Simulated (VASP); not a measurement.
# Si (P6_122) in VASP: further runs

Runs on Si. Level: PBE. Tasks: single point.

Everything below comes from runs of VASP 6.6.1. Logs are shortened: lines on timing, memory, paths and dates and some standing lists are left out, and cuts for length are marked.

## 1. Starting point

The structure is hexagonal, space group P6_122 (No. 178). Conventional cell: a = 5.523 Å, b = 5.523 Å, c = 5.191 Å, α = 90.00°, β = 90.00°, γ = 120.00°. Si (site symmetry 2) is surrounded by 4 Si at 2.39 to 2.40 Å.

The cell was built by a generator and needn't be a form met in nature.

## 2. Single point, PBE

INCAR reads:

```
SYSTEM = Si
PREC = Accurate
ENCUT = 520
EDIFF = 1E-6
ISMEAR = 0
SIGMA = 0.02
LREAL = .FALSE.
LASPH = .TRUE.
NELM = 60
ALGO = Normal
ISIF = 2
LWAVE = .FALSE.
LCHARG = .TRUE.
GGA = PE
LELF = .TRUE.
LVHAR = .TRUE.
NBANDS = 21
```

KPOINTS reads:

```
regular mesh
0
G
  6 6 6
  0 0 0
```

POSCAR reads:

```
Si
1.0
    5.5229367255      0.0000000000      0.0000000000
   -2.7614683627      4.7830035078      0.0000000000
    0.0000000000      0.0000000000      5.1909063671
Si
6
Direct
    0.2330723057      0.4661446113      0.2500000000
    0.5338553887      0.7669276943      0.5833333333
    0.2330723057      0.7669276943      0.9166666667
    0.7669276943      0.5338553887      0.7500000000
    0.4661446113      0.2330723057      0.0833333333
    0.7669276943      0.2330723057      0.4166666667
```

Potentials or basis: VASP PAW PBE potentials, release 64 (Si).

On the command line:

```
cat potpaw_PBE.64/Si/POTCAR > POTCAR
mpirun -np 1 vasp_std > vasp.out
```

OUTCAR:

```text
SYSTEM = Si
   PREC = Accurate
   ENCUT = 520
   EDIFF = 1E-6
   ISMEAR = 0
   LREAL = .FALSE.
   LASPH = .TRUE.
   NELM = 60
   ISIF = 2
   GGA = PE

 ion  position               nearest neighbor table
   1  0.233  0.466  0.250-   5 2.39   6 2.39   3 2.40   2 2.40
   2  0.534  0.767  0.583-   4 2.39   6 2.39   1 2.40   3 2.40
   3  0.233  0.767  0.917-   5 2.39   4 2.39   1 2.40   2 2.40
   4  0.767  0.534  0.750-   2 2.39   3 2.39   6 2.40   5 2.40
   5  0.466  0.233  0.083-   1 2.39   3 2.39   4 2.40   6 2.40
   6  0.767  0.233  0.417-   2 2.39   1 2.39   4 2.40   5 2.40

  LATTYP: Found a hexagonal cell.
 ALAT       =     5.5229367255
 C/A-ratio  =     0.9398815567

  Lattice vectors:

 A1 = (   5.5229367255,   0.0000000000,   0.0000000000)
 A2 = (  -2.7614683627,   4.7830035078,   0.0000000000)
 A3 = (   0.0000000000,   0.0000000000,   5.1909063671)

Analysis of symmetry for initial positions (statically):
=====================================================================
 Subroutine PRICEL returns:
 Original cell was already a primitive cell.

 Routine SETGRP: Setting up the symmetry group for a
 hexagonal supercell.

 Subroutine GETGRP returns: Found 12 space group operations
 (whereof  2 operations were pure point group operations)
 out of a pool of 24 trial point group operations.

The static configuration has the point symmetry C_2 .
 The point group associated with its full space group is D_6 .

Analysis of symmetry for dynamics (positions and initial velocities):
=====================================================================
 Subroutine PRICEL returns:
 Original cell was already a primitive cell.

 Routine SETGRP: Setting up the symmetry group for a
 hexagonal supercell.

 Subroutine GETGRP returns: Found 12 space group operations
 (whereof  2 operations were pure point group operations)
 out of a pool of 24 trial point group operations.

The dynamic configuration has the point symmetry C_2 .
 The point group associated with its full space group is D_6 .

 Subroutine INISYM returns: Found 12 space group operations
 (whereof  2 operations are pure point group operations),
 and found     1 'primitive' translations

----------------------------------------------------------------------------------------

                                     Primitive cell

  volume of cell :     137.1242

  direct lattice vectors                    reciprocal lattice vectors
     5.522936726  0.000000000  0.000000000     0.181063092  0.104536825  0.000000000
    -2.761468363  4.783003508  0.000000000     0.000000000  0.209073650  0.000000000
     0.000000000  0.000000000  5.190906367     0.000000000  0.000000000  0.192644584

  length of vectors
     5.522936726  5.522936725  5.190906367     0.209073650  0.209073650  0.192644584

  position of ions in fractional coordinates (direct lattice)
     0.233072306  0.466144611  0.250000000
     0.533855389  0.766927694  0.583333333
     0.233072306  0.766927694  0.916666667
     0.766927694  0.533855389  0.750000000
     0.466144611  0.233072306  0.083333333
     0.766927694  0.233072306  0.416666667

  ion indices of the primitive-cell ions
   primitive index   ion index
                 1           1
                 2           2
                 3           3
                 4           4
                 5           5
                 6           6

----------------------------------------------------------------------------------------

 KPOINTS: regular mesh

Automatic generation of k-mesh.
 Grid dimensions read from file:
 generate k-points for:    6    6    6

 Generating k-lattice:

  Cartesian coordinates                     Fractional coordinates (reciprocal lattice)
     0.030177182  0.017422804  0.000000000     0.166666667  0.000000000  0.000000000
     0.000000000  0.034845608  0.000000000     0.000000000  0.166666667  0.000000000
     0.000000000  0.000000000  0.032107431     0.000000000  0.000000000  0.166666667

  Length of vectors
     0.034845608  0.034845608  0.032107431

  Shift w.r.t. Gamma in fractional coordinates (k-lattice)
     0.000000000  0.000000000  0.000000000

 Subroutine IBZKPT returns following result:
 ===========================================

 Found     28 irreducible k-points:

 Following reciprocal coordinates:
            Coordinates               Weight
  0.000000  0.000000  0.000000      1.000000
  0.166667  0.000000  0.000000      6.000000
  0.333333  0.000000  0.000000      6.000000
  0.500000  0.000000  0.000000      3.000000
  0.166667  0.166667  0.000000      6.000000
  0.333333  0.166667  0.000000     12.000000
[... 16 lines left out ...]
  0.166667  0.000000  0.500000      6.000000
  0.333333  0.000000  0.500000      6.000000
 [... further k-points ...]
   k-points           NKPTS =     28   k-points in BZ     NKDIM =     28   number of bands    NBANDS=     21
   number of dos      NEDOS =    301   number of ions     NIONS =      6
   total plane-waves  NPLWV =  70560
   dimension x,y,z NGX =    42 NGY =   42 NGZ =   40
   dimension x,y,z NGXF=    84 NGYF=   84 NGZF=   80
   ions per type =               6
   NGX,Y,Z   is equivalent  to a cutoff of  12.64, 12.64, 12.81 a.u.
   NGXF,Y,Z  is equivalent  to a cutoff of  25.28, 25.28, 25.62 a.u.
 SYSTEM =  Si
   PREC   = accura    normal or accurate (medium, high low for compatibility)
   ISTART =      0    job   : 0-new  1-cont  2-samecut
   ICHARG =      2    charge: 1-file 2-atom 10-const
   ISPIN  =      1    spin polarized calculation?
   LNONCOLLINEAR =      F non collinear calculations
   LSORBIT =      F    spin-orbit coupling
   LASPH  =      T    aspherical Exc in radial PAW
   ENCUT  =  520.0 eV  38.22 Ry    6.18 a.u.  10.27 10.27  9.65*2*pi/ulx,y,z
   NELM   =     60;   NELMIN=  2; NELMDL= -5     # of ELM steps
   EDIFF  = 0.1E-05   stopping-criterion for ELM
   LREAL  =      F    real-space projection
   EDIFFG = 0.1E-04   stopping-criterion for IOM
   NSW    =      0    number of steps for IOM
   IBRION =     -1    ionic relax: 0-MD 1-quasi-New 2-CG
   NFREE  =      0    steps in history (QN), initial steepest desc. (CG)
   ISIF   =      2    stress and relaxation
   ISYM   =      2    0-nonsym 1-usesym 2-fastsym
   POTIM  = 0.5000    time-step for ionic-motion
   TEBEG  =    0.0;   TEEND  =   0.0 temperature during run
   PSTRESS=    0.0 pullay stress
   NELECT =      24.0000    total number of electrons
   NUPDOWN=      -1.0000    fix difference up-down
   EMIN   =  10.00;   EMAX   =-10.00  energy-range for DOS
   EFERMI =   0.00;   METHOD = LEGACY
   ISMEAR =     0;   SIGMA  =   0.02  broadening in eV -4-tet -1-fermi 0-gaus
   EFERMI_NEDOS =   21; number of points for ismear=-14 and -15
   IALGO  =     38    algorithm
   IMIX   =      4    mixing-type and parameters
     AMIX     =   0.40;   BMIX     =  1.00
     AMIX_MAG =   1.60;   BMIX_MAG =  1.00
  volume/ion in A,a.u.               =      22.85       154.23
  Fermi-wavevector in a.u.,A,eV,Ry     =   0.915744  1.730505 11.409662  0.838586
  Thomas-Fermi vector in A             =   2.040520
   LORBIT       =      0    0 simple, 1 ext, 2 COOP (PROOUT), +10 PAW based schemes
   GGA     = PE    functional components
   LHFCALC =     F    Hartree Fock is set to
   AEXX    =    0.0000 exact exchange contribution
   IVDW    =     0    specifies the selected vdW correction
   LEPSILON=     F    determine dielectric tensor
   LRPA    =     F    only Hartree local field effects (RPA)
 non-spin polarized calculation
 Gauss-broadening in eV      SIGMA  =   0.02
  energy-cutoff  :      520.00
  volume of cell :      137.12
 maximum number of plane-waves:      3720
 NGX is ok and might be reduce to    42
   NGX = 21   NGY = 21   NGZ = 19

 number of electron      24.0000001 magnetization

 Free energy of the ion-electron system (eV)
  ---------------------------------------------------
  ext. energy  EPLUGINS =         0.00000000
  ---------------------------------------------------
  free energy    TOTEN  =       -32.20338820 eV

  energy without entropy =      -32.20338820  energy(sigma->0) =      -32.20338820

 E-fermi :   3.9077     XC(G=0):  -8.7151

 val. band max:        3.7920878021   @ k =   0.5000   0.0000   0.5000
 cond. band min:       5.3500014770   @ k =   0.0000   0.0000   0.1667
 fundamental gap:      1.5579136749
 Fermi energy:         3.9076608487

 k-point     1 :       0.0000    0.0000    0.0000
  band No.  band energies     occupation
      1      -6.9512      2.00000
      2      -2.8206      2.00000
      3      -2.8206      2.00000
      4      -2.5554      2.00000
      5      -1.3338      2.00000
      6      -1.3338      2.00000
[... 13 lines left out ...]
     20       8.7483      0.00000
     21      10.0604      0.00000

 k-point     2 :       0.1667    0.0000    0.0000
  band No.  band energies     occupation
      1      -6.8102      2.00000
      2      -3.4405      2.00000
      3      -2.8532      2.00000
      4      -2.7537      2.00000
      5      -1.2681      2.00000
      6      -0.5482      2.00000
[... 13 lines left out ...]
     20       9.4072      0.00000
     21      10.5722      0.00000

 k-point     3 :       0.3333    0.0000    0.0000
  band No.  band energies     occupation
      1      -6.4083      2.00000
      2      -4.5270      2.00000
      3      -2.9194      2.00000
      4      -2.7387      2.00000
      5      -1.0920      2.00000
      6       0.1671      2.00000
[... 13 lines left out ...]
     20       9.1995      0.00000
     21      10.3741      0.00000
[... 457 lines left out ...]
 k-point    23 :       0.1667    0.0000    0.5000
  band No.  band energies     occupation
      1      -5.6727      2.00000
      2      -5.6727      2.00000
      3      -2.4592      2.00000
      4      -2.4592      2.00000
      5      -0.5446      2.00000
      6      -0.5446      2.00000
[... 13 lines left out ...]
     20       9.8675      0.00000
     21      10.7081      0.00000

 k-point    24 :       0.3333    0.0000    0.5000
  band No.  band energies     occupation
      1      -5.3214      2.00000
      2      -5.3214      2.00000
      3      -3.4228      2.00000
      4      -3.4228      2.00000
      5      -0.4887      2.00000
      6      -0.4887      2.00000
[... 13 lines left out ...]
     20       8.9514      0.00000
     21       9.8525      0.00000

 [... further k-points ...]

------------------------ aborting loop because EDIFF is reached ----------------------------------------

  FORCE on cell =-STRESS in cart. coord.  units (eV):
  Direction    XX          YY          ZZ          XY          YZ          ZX
  --------------------------------------------------------------------------------------
  -------------------------------------------------------------------------------------
  Total       -1.9145618     -1.9145618     -1.8985454     -0.0000000      0.0000000     -0.0000000
  in kB      -22.3700018    -22.3700018    -22.1828636     -0.0000000      0.0000000     -0.0000000
  external PRESSURE =     -22.3076224 kB  Pullay stress =       0.0000000 kB

 VOLUME and BASIS-vectors are now :
 -----------------------------------------------------------------------------
  energy-cutoff  :      520.00
  volume of cell :      137.12
      direct lattice vectors                 reciprocal lattice vectors
     5.522936726  0.000000000  0.000000000     0.181063092  0.104536825  0.000000000
    -2.761468363  4.783003508  0.000000000     0.000000000  0.209073650  0.000000000
     0.000000000  0.000000000  5.190906367     0.000000000  0.000000000  0.192644584

 POSITION                                       TOTAL-FORCE (eV/Angst)
 -----------------------------------------------------------------------------------
      0.00000      2.22957      1.29773        -0.000000     -0.000510     -0.000000
      0.83060      3.66822      3.02803         0.000442      0.000255     -0.000000
     -0.83060      3.66822      4.75833        -0.000442      0.000255      0.000000
      2.76147      2.55343      3.89318         0.000000      0.000510     -0.000000
      1.93087      1.11479      0.43258        -0.000442     -0.000255      0.000000
      3.59207      1.11479      2.16288         0.000442     -0.000255      0.000000
 -----------------------------------------------------------------------------------
    total drift:                               -0.000000      0.000000     -0.000000

  FREE ENERGIE OF THE ION-ELECTRON SYSTEM (eV)
  ---------------------------------------------------
  free  energy   TOTEN  =       -32.2033882004 eV

  energy  without entropy=      -32.2033882004  energy(sigma->0) =      -32.20338820
```

It took 34 s on 1 thread of Intel Xeon 6975P-C (Granite Rapids), shared host; peak memory 0.25 GiB.

Results:

* Free energy: -32.2034 eV
* Pressure: -2.2 GPa
* Band gap on the k mesh: 1.56 eV, indirect (least direct gap 1.87 eV)

Levels at points of the mesh, in eV from the valence-band top:
```tsv
k point	band 8	band 9	band 10	band 11	band 12	band 13	band 14	band 15	band 16	band 17
(0.00, 0.00, 0.00)	-2.03	-1.84	-1.04	-0.94	-0.94	2.12	2.12	2.78	3.04	3.17
(0.50, 0.00, 0.00)	-2.42	-1.51	-1.44	-0.67	-0.40	2.02	3.07	3.19	3.59	4.39
(0.00, 0.00, 0.50)	-2.64	-1.92	-1.92	-1.37	-1.37	2.21	2.21	3.25	3.25	6.36
(0.50, 0.00, 0.50)	-2.78	-0.17	-0.17	0.00	0.00	2.73	2.73	3.75	3.75	4.38
```

A k mesh can miss the band edges.

## 3. Single point, PBE

This run uses another cell than the first one, of 23.52 Å³/atom, 1.029 times its volume.

INCAR reads:

```
SYSTEM = Si
PREC     = Accurate       ! precision mode
ENCUT    = 520            ! plane-wave cutoff, eV
EDIFF    = 1E-6           ! SCF threshold, eV
ISMEAR   = 0              ! smearing method
SIGMA    = 0.02           ! smearing width, eV
LREAL    = .False.        ! projectors in reciprocal space
LASPH    = .True.         ! aspherical terms in the spheres
NELM     = 60             ! most SCF steps
ALGO     = Normal         ! electronic algorithm
ISIF     = 2              ! what is computed and relaxed
LWAVE    = .False.        ! write WAVECAR
LCHARG   = .False.        ! write CHGCAR
GGA      = PE             ! functional
NBANDS   = 21             ! bands
```

KPOINTS reads:

```
regular mesh
0
Gamma
  6 6 6
  0 0 0
```

POSCAR reads:

```
Si
1.0
    5.5695246339      0.0000000000      0.0000000000
   -2.7847623170      4.8233498200      0.0000000000
    0.0000000000      0.0000000000      5.2531005384
Si
6
Direct
    0.2335520071      0.4671040142      0.2500000000
    0.5328959858      0.7664479929      0.5833333333
    0.2335520071      0.7664479929      0.9166666667
    0.7664479929      0.5328959858      0.7500000000
    0.4671040142      0.2335520071      0.0833333333
    0.7664479929      0.2335520071      0.4166666667
```

Potentials or basis: VASP PAW PBE potentials, release 64 (Si).

On the command line:

```
cat potpaw_PBE.64/Si/POTCAR > POTCAR
mpirun -np 1 vasp_std > vasp.out
```

Wall time 31 s (1 thread of Intel Xeon 6975P-C (Granite Rapids), shared host); peak memory 0.26 GiB.

The run converged. Its results:

```yaml
Free_energy: -32.1241 eV
Pressure: -4.1 GPa
Band_gap_on_the_k_mesh: 1.60 eV, indirect (least direct gap 1.91 eV)
```

Levels at points of the mesh, in eV from the valence-band top:
| k point | band 10 | band 11 | band 12 | band 13 | band 14 | band 15 |
| --- | --- | --- | --- | --- | --- | --- |
| (0.00, 0.00, 0.00) | -1.01 | -0.93 | -0.93 | 2.14 | 2.14 | 2.81 |
| (0.50, 0.00, 0.00) | -1.38 | -0.64 | -0.37 | 2.04 | 3.12 | 3.17 |
| (0.00, 0.00, 0.50) | -1.82 | -1.33 | -1.33 | 2.27 | 2.27 | 3.22 |
| (0.50, 0.00, 0.50) | -0.14 | 0.00 | 0.00 | 2.64 | 2.64 | 3.74 |

A k mesh can miss the band edges. PBE gaps usually lie below the measured ones, often by a third to a half.
